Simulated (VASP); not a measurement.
# C₂HBrCl₂: screened Coulomb integrals of an active space by constrained RPA

C₂HBrCl₂, molecule in box, 6 atoms in the cell. PBE, constrained RPA for the effective Coulomb interaction; PAW potentials Cl_GW, C_GW, Br_GW, H_GW (PBE set).

Room added around the molecule (Å): 8; Target states: HOMO-1 to LUMO+1; Empty bands asked for: 395; Cutoff of the response function (eV): 80.

## Input

INCAR.step1:
```
  ALGO = Normal
  EDIFF = 1E-7
  ENCUT = 420
  GGA = PE
  ISMEAR = -1
  LASPH = True
  LCHARG = False
  LWAVE = True
  NELM = 150
  PREC = Accurate
  SIGMA = 0.02
```

INCAR.step2, as INCAR.step1 but for:
```
- NELM = 150
+ LOPTICS = True
+ NBANDS = 410
+ NELM = 40
+ NELMIN = 12
```

INCAR.step3:
```
ENCUT    = 420            # plane-wave cutoff, eV
PREC     = Accurate       # precision mode
ISMEAR   = -1             # smearing method
SIGMA    = 0.02           # smearing width, eV
LASPH    = True           # aspherical terms in the spheres
GGA      = PE             # functional
ALGO     = CRPA           # electronic algorithm
NBANDS   = 412            # bands
ENCUTGW  = 80             # cutoff of the response function
PRECFOCK = Fast         
LOCALIZED_BASIS= BLOCH        
LWAVE    = False          # write WAVECAR
LCHARG   = False          # write CHGCAR
NCRPA_BANDS= 14 15 16 17  
NTARGET_STATES= 14 15 16 17   
```

KPOINTS:
```
k-points
0
Gamma
  1 1 1
```

POSCAR:
```
HC2BrCl2
1.0
   10.1200000000      0.0000000000      0.0000000000
    0.0000000000     11.9500000000      0.0000000000
    0.0000000000      0.0000000000     10.8500000000
Cl C Br H
2 2 1 1
Direct
    0.5221442700      0.3348619200      0.6147188900
    0.3952964400      0.4424351500      0.3684792600
    0.5440612700      0.4704016800      0.5707188900
    0.4917094900      0.5142594200      0.4693640500
    0.5235573200      0.6651380800      0.4312258000
    0.6047035600      0.5203347300      0.6315207400
```

Commands (each step's output is kept before the next begins):
```
cat potpaw_PBE.64/Cl_GW/POTCAR potpaw_PBE.64/C_GW/POTCAR potpaw_PBE.64/Br_GW/POTCAR potpaw_PBE.64/H_GW/POTCAR > POTCAR
cp INCAR.step1 INCAR
mpirun -np 4 vasp_std > vasp.out
cp INCAR.step2 INCAR
mpirun -np 4 vasp_std > vasp.out
cp INCAR.step3 INCAR
mpirun -np 4 vasp_std > vasp.out
```

## Result

- Screened Coulomb integral, mean over all pairs of target states (eV): 5.92
- Bare Coulomb integral, mean over all pairs (eV): 7.52
- Screened exchange between different states, mean (eV): 0.29
- Bare exchange between different states, mean (eV): 0.49

Target levels:

| Band | Energy (eV) | Occupation |
|---|---|---|
| 14 | -6.85 | 1.00 |
| 15 | -5.60 | 1.00 |
| 16 | -1.33 | 0.00 |
| 17 | -1.27 | 0.00 |

Screened density-density integrals (eV):

| Band | 14 | 15 | 16 | 17 |
|---|---|---|---|---|
| 14 | 7.23 | 5.48 | 6.12 | 5.27 |
| 15 | 5.48 | 6.24 | 5.53 | 6.19 |
| 16 | 6.12 | 5.53 | 6.46 | 5.54 |
| 17 | 5.27 | 6.19 | 5.54 | 6.61 |

Screened exchange integrals (eV):

| Band | 14 | 15 | 16 | 17 |
|---|---|---|---|---|
| 14 | 7.23 | 0.12 | 0.28 | 0.04 |
| 15 | 0.12 | 6.24 | 0.18 | 0.89 |
| 16 | 0.28 | 0.18 | 6.46 | 0.24 |
| 17 | 0.04 | 0.89 | 0.24 | 6.61 |

Bare density-density integrals (eV):

| Band | 14 | 15 | 16 | 17 |
|---|---|---|---|---|
| 14 | 9.46 | 6.47 | 7.74 | 6.05 |
| 15 | 6.47 | 7.98 | 6.92 | 8.18 |
| 16 | 7.74 | 6.92 | 8.49 | 7.15 |
| 17 | 6.05 | 8.18 | 7.15 | 9.31 |

VASP 6.6.1 took 115 s on 4 cores (AMD EPYC 9R45 (Zen 5)), a shared host.
